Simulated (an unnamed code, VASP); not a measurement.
# TaSeS (2H TaSSe monolayer) in two plane-wave programs, part 2 of 2

Aim: how closely do two programs agree when they are given the same cell, functional and k mesh? Of the first pair: The structure shown is the start of the unnamed-code relaxation below; VASP solves that cell, so the two are compared at the walk's first step.

VASP 6.6.1 and the unnamed code.

So far: Starting point; the unnamed code: relaxation, PBE; VASP: single point, PBE, start cell, pair 1.

### 3. VASP: single point, PBE, start cell, pair 1 (continued)

Level of this step: PBE; plane waves and PAW (Ta_pv, S, Se) (VASP).

Numbers of over 12 decimals in the logs are rounded to 6 here.

From OUTCAR (step 3):

```text
ion  position               nearest neighbor table
   1  0.000  0.000  0.504-   2 2.48   2 2.48   2 2.48   3 2.62   3 2.62   3 2.62
   2  0.333  0.667  0.595-   1 2.48   1 2.48   1 2.48
   3  0.333  0.667  0.401-   1 2.62   1 2.62   1 2.62

  LATTYP: Found a hexagonal cell.
 ALAT       =     3.4061540000
 C/A-ratio  =     4.8911470239

 Subroutine GETGRP returns: Found  6 space group operations
 (whereof  6 operations were pure point group operations)

The static configuration has the point symmetry C_3v.

 Found     10 irreducible k-points:

   k-points           NKPTS =     10   k-points in BZ     NKDIM =     10   number of bands    NBANDS=     17

   dimension x,y,z NGX =    24 NGY =   24 NGZ =  112
   dimension x,y,z NGXF=    48 NGYF=   48 NGZF=  224

   ENCUT  =  400.0 eV  29.40 Ry    5.42 a.u.   5.55  5.55 27.17*2*pi/ulx,y,z

   NELECT =      23.0000    total number of electrons

 k-points in reciprocal lattice and weights: Automatic mesh
   0.00000000  0.00000000  0.00000000       0.016
   0.12500000  0.00000000  0.00000000       0.094
   0.25000000  0.00000000  0.00000000       0.094
   0.37500000  0.00000000  0.00000000       0.094
   0.50000000  0.00000000  0.00000000       0.047
   0.12500000  0.12500000  0.00000000       0.094
   0.25000000  0.12500000  0.00000000       0.188
   0.37500000  0.12500000  0.00000000       0.188
   0.25000000  0.25000000  0.00000000       0.094
   0.37500000  0.25000000  0.00000000       0.094

 average (electrostatic) potential at core
       1 -44.9601       2 -93.1724       3 -59.6738

 E-fermi :  -1.8847

 k-point     1 :       0.0000    0.0000    0.0000
  band No.  band energies     occupation
    ...
      7      -4.3540      2.00000
      8      -4.3540      2.00000
      9      -3.5316      2.00000
     10      -2.8007      2.00000
     11      -2.8007      2.00000
     12      -0.9765      0.00000
     13       1.2932      0.00000
     14       1.2932      0.00000
     15       1.4153      0.00000
     16       1.4153      0.00000
    ...

 k-point     2 :       0.1250    0.0000    0.0000
  band No.  band energies     occupation
    ...
      7      -4.9594      2.00000
      8      -4.2619      2.00000
      9      -3.9006      2.00000
     10      -3.0401      2.00000
     11      -2.9205      2.00000
     12      -1.2022      0.00000
     13       0.9224      0.00000
     14       1.2496      0.00000
     15       1.2648      0.00000
     16       1.7063      0.00000
    ...

 k-point     3 :       0.2500    0.0000    0.0000
  band No.  band energies     occupation
    ...
      8      -4.9096      2.00000
      9      -4.2957      2.00000
     10      -3.1988      2.00000
     11      -3.1987      2.00000
     12      -1.9066      1.21502
     13       0.8498      0.00000
     14       1.0611      0.00000
     15       1.6340      0.00000
     16       2.4515      0.00000
     17       4.0508      0.00000

  Total        0.0284375      0.0284375      0.0050543     -0.0000000      0.0000000      0.0000000
  in kB        0.2721874      0.2721874      0.0483764     -0.0000000      0.0000000      0.0000000
  external PRESSURE =       0.1975837 kB  Pullay stress =       0.0000000 kB

  energy-cutoff  :      400.00
  volume of cell :      167.39
      direct lattice vectors                 reciprocal lattice vectors
     3.406154000  0.000000000  0.000000000     0.293586256  0.169502098  0.000000000
    -1.703077000  2.949816000  0.000000000     0.000000000  0.339004196  0.000000000
     0.000000000  0.000000000 16.660000000     0.000000000  0.000000000  0.060024010

 POSITION                                       TOTAL-FORCE (eV/Angst)
 -----------------------------------------------------------------------------------
      0.00000      0.00000      8.40297        -0.000000     -0.000000      0.009485
     -0.00000      1.96654      9.91138         0.000000     -0.000000      0.004039
     -0.00000      1.96654      6.67565         0.000000      0.000000     -0.013523
 -----------------------------------------------------------------------------------
    total drift:                                0.000000      0.000000      0.000266

  FREE ENERGIE OF THE ION-ELECTRON SYSTEM (eV)
  ---------------------------------------------------
  free  energy   TOTEN  =       -22.2361477176 eV

  energy  without entropy=      -22.2091343797  energy(sigma->0) =      -22.22264105

 total charge
# of ion       s       p       d       tot
------------------------------------------
    1        0.291   6.190   2.278   8.759
    2        1.348   2.382   0.000   3.730
    3        1.472   2.362   0.050   3.884
--------------------------------------------------
tot          3.111  10.934   2.328  16.373

[... 3 further parts left out ...]
```

This run has no spin polarisation. Its electron count is odd, so without a moment it is a metal by construction.

### 4. Differences

Known differences besides the potentials themselves: the data sets hold 35 valence electrons in the unnamed code (on its default PAW (the set named soft_2) files) and 23 in VASP; the cutoff is 420 eV in the unnamed code and 400 eV in VASP. Total energies have different zeros and are not compared.

The largest component of a force difference here is 30 meV/Å. Where the cell holds vacuum, a pressure given here is an average over it and none of the material.

### 5. Other set-ups

Further runs change the set-up of one program: the unnamed code's method, potentials or start, or VASP's data sets, cutoff or form of LDA. The table gives that difference for each run.

```csv
run,r.m.s. force difference (meV/Å)
as above,12
"VASP with the data sets Ta, S and Se_sv_GW and a cutoff of 620 eV",24
```

### 6. The unnamed code: relaxation, PBE

This run makes the geometry at which the two programs are then compared.

The structure compared here is the end of the unnamed-code relaxation.

This is the run of step 2 again, met here at its other cell.

### 7. VASP: single point, PBE, cell relaxed in part, pair 2

The same cell, functional, mesh and smearing now go to VASP, with its own data sets.

File INCAR:

```
SYSTEM = TaSeS
PREC = Accurate
ENCUT = 500
EDIFF = 1E-06
NELM = 120
ISMEAR = -1
SIGMA = 0.05
LREAL = .FALSE.
ALGO = Normal
GGA = PE
NBANDS = 17
LASPH = .TRUE.
LORBIT = 11
LWAVE = .FALSE.
LCHARG = .FALSE.
ISIF = 2
GGA_COMPAT = .FALSE.
```

File POSCAR:

```
TaSeS
1.0
    3.4070054405      0.0000000000      0.0000000000
   -1.7035027202      2.9505532623      0.0000000000
    0.0000000000      0.0000000000     16.6600000000
Ta S Se
1 1 1
Direct
    0.0000000000      0.0000000000      0.5043665257
    0.3333333333      0.6666666667      0.5948614816
    0.3333333333      0.6666666667      0.4007719926
```

File KPOINTS:

```
Automatic mesh
0
Gamma
8 8 1
0 0 0
```

PAW data sets: Ta_pv, S and Se (PBE family, release 64).

Run with:

```console
$ mpirun -np 1 vasp_std
```

Log:

```text
[... set-up lines as in an earlier step ...]
 entering main loop
       N       E                     dE             d eps       ncg     rms          rms(c)
DAV:   1     0.124547878501E+03    0.12455E+03   -0.10705E+04   412   0.102E+03
DAV:   2    -0.119491602950E+02   -0.13650E+03   -0.13360E+03   437   0.212E+02
DAV:   3    -0.234664542714E+02   -0.11517E+02   -0.11460E+02   484   0.600E+01
DAV:   4    -0.236483344709E+02   -0.18188E+00   -0.18129E+00   464   0.853E+00
[...]
DAV:  19    -0.222367333387E+02   -0.14992E-04   -0.10803E-06   344   0.287E-03    0.114E-03
DAV:  20    -0.222367390012E+02   -0.56625E-05   -0.36591E-07   350   0.150E-03    0.534E-04
DAV:  21    -0.222367396517E+02   -0.65050E-06   -0.28756E-08   236   0.657E-04
   1 F= -.22236740E+02 E0= -.22223226E+02  d E =-.270282E-01
```

From OUTCAR (step 7):

```text
  Total        0.0251626      0.0251626      0.0522017      0.0000000      0.0000000      0.0000000
  in kB        0.2407213      0.2407213      0.4993949      0.0000000      0.0000000      0.0000000
  external PRESSURE =       0.3269459 kB  Pullay stress =       0.0000000 kB

 POSITION                                       TOTAL-FORCE (eV/Angst)
 -----------------------------------------------------------------------------------
      0.00000      0.00000      8.40275        -0.000000      0.000000      0.019194
     -0.00000      1.96704      9.91039         0.000000     -0.000000      0.011447
     -0.00000      1.96704      6.67686        -0.000000      0.000000     -0.030642
 -----------------------------------------------------------------------------------
    total drift:                                0.000000     -0.000000      0.000321

  FREE ENERGIE OF THE ION-ELECTRON SYSTEM (eV)
  ---------------------------------------------------
  free  energy   TOTEN  =       -22.2367396517 eV

  energy  without entropy=      -22.2097114966  energy(sigma->0) =      -22.22322557

[... 1 part as in an earlier step ...]

[... 2 further parts left out ...]
[key lines of the parts left out:]
E-fermi :  -1.8879
```

### 8. Side by side

What differs besides the data sets and the points named for the pairs above, as far as they apply: the data sets hold 35 valence electrons in the unnamed code (on its default PAW (the set named soft_2) files) and 23 in VASP; the cutoff is 420 eV in the unnamed code and 500 eV in VASP; the unnamed code's pressure holds a Pulay correction, VASP's none. Total energies have different zeros and are not compared.

Compared:

```csv
quantity,unnamed code,VASP,difference
pressure (GPa),0.00,0.03,-0.03
```

The largest component of a force difference here is 30 meV/Å. Where the cell holds vacuum, a pressure given here is an average over it and none of the material.

### 9. What came out

```
r.m.s. force difference (single point, PBE, start cell, pair 1)           : 12 meV/Å
r.m.s. force difference (single point, PBE, cell relaxed in part, pair 2) : 13 meV/Å
```

In words: The r.m.s. force difference is 13 meV/Å (single point, PBE, cell relaxed in part, pair 2), at about the 12 meV/Å picked in this series as the mark of a large difference. The data sets hold unlike numbers of valence electrons (35 in the unnamed code and 23 in VASP), so part of the differences may come from the potentials. Single point, PBE, start cell, pair 1, VASP with the data sets Ta, S and Se_sv_GW and a cutoff of 620 eV: r.m.s. force difference goes from 12 to 24 meV/Å. What causes the difference of the single point, PBE, cell relaxed in part, pair 2 pair stays open here. How closely two codes agree says nothing of how well the functional describes the real material.

[Lines on the potential files, build, host, timing and source positions are cut from VASP's logs without a mark.]

[Logs are printed without paths, hosts, clocks, repeated set-up lines and the standing remarks that a program may print on its own settings, such as how far it seeks lower states.]

[Hosts, paths, dates, database ids (printed as entryN), source tags and the programs' standing remarks are cut or masked in the printed files.]

[VASP runs that did not converge can be left out without a line of their own.]
